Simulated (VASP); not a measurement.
Input of a VASP 6.6.1 run:

POSCAR

```
SrLi2NiS4
1.0
   -3.2067824400      3.2067824400      3.8130808600
    3.2067824400     -3.2067824400      3.8130808600
    3.2067824400      3.2067824400     -3.8130808600
Ni Sr Li S
1 1 2 4
Direct
    0.0000000000      0.0000000000      0.0000000000
    0.5000000000      0.5000000000      0.0000000000
    0.2500000000      0.7500000000      0.5000000000
    0.7500000000      0.2500000000      0.5000000000
    0.0352600000      0.0352600000      0.4132000000
    0.9647400000      0.3779400000      0.0000000000
    0.6220600000      0.6220600000      0.5868000000
    0.3779400000      0.9647400000      0.0000000000
```

File INCAR.step1:

```
SYSTEM = SrLi2NiS4
  PREC = Accurate
  ENCUT = 520
  ISMEAR = -5
  SIGMA = 0.0609
  LREAL = .FALSE.
  LASPH = .TRUE.
  NELM = 100
  LMAXMIX = 4
  GGA = PE
  ALGO = Normal
  EDIFF = 1E-4
  LWAVE = .TRUE.
  LCHARG = .FALSE.
```

The input INCAR.step2:

```
SYSTEM = SrLi2NiS4
  PREC = Accurate
  ENCUT = 520
  EDIFF = 1E-6
  ISMEAR = 0
  SIGMA = 0.0609
  LREAL = .FALSE.
  LASPH = .TRUE.
  NELM = 100
  ALGO = Normal
  ISIF = 2
  LWAVE = .FALSE.
  LCHARG = .FALSE.
  LMAXMIX = 4
  METAGGA = R2SCAN
  LMIXTAU = .TRUE.
  LORBIT = 11
  ISTART = 1
```

File KPOINTS:

```
Automatic mesh
0
G
  5 5 5
  0 0 0
```

Potentials or basis: VASP PAW PBE potentials, release 64 (Ni, Sr_sv, Li_sv, S).

Command:

```console
$ cat potpaw_PBE.64/Ni/POTCAR potpaw_PBE.64/Sr_sv/POTCAR potpaw_PBE.64/Li_sv/POTCAR potpaw_PBE.64/S/POTCAR > POTCAR
$ cp INCAR.step1 INCAR
$ mpirun -np 1 vasp_std > vasp.out
$ cp INCAR.step2 INCAR
$ mpirun -np 1 vasp_std > vasp.out
```

Predict the band gap on the k mesh.

none (metal or under the smearing width).

What does it give for the largest force?

1.482 eV/Å.

Forces on the atoms (eV/Å):
```
Ni   0.000  0.000  0.000
Sr   0.000  0.000  0.000
Li   0.000  0.000  0.000
Li   0.000  0.000  0.000
S   -0.805 -0.805  0.948
S   -0.805  0.805 -0.948
S    0.805  0.805  0.948
S    0.805 -0.805 -0.948
```

Caveat: the PAW data sets were made with another functional, which shifts forces and pressure a little; the run has no spin polarisation. With open d or f shells a metallic result of r2SCAN can be an artefact of self-interaction; +U or a hybrid may open a gap.

Cost: the r2SCAN single point behind this (8 atoms in its input) took 8.8 min of wall time on one MPI rank of Intel Xeon Platinum 8259CL (Skylake/Cascade Lake). The host was shared with other jobs, which can slow a run.
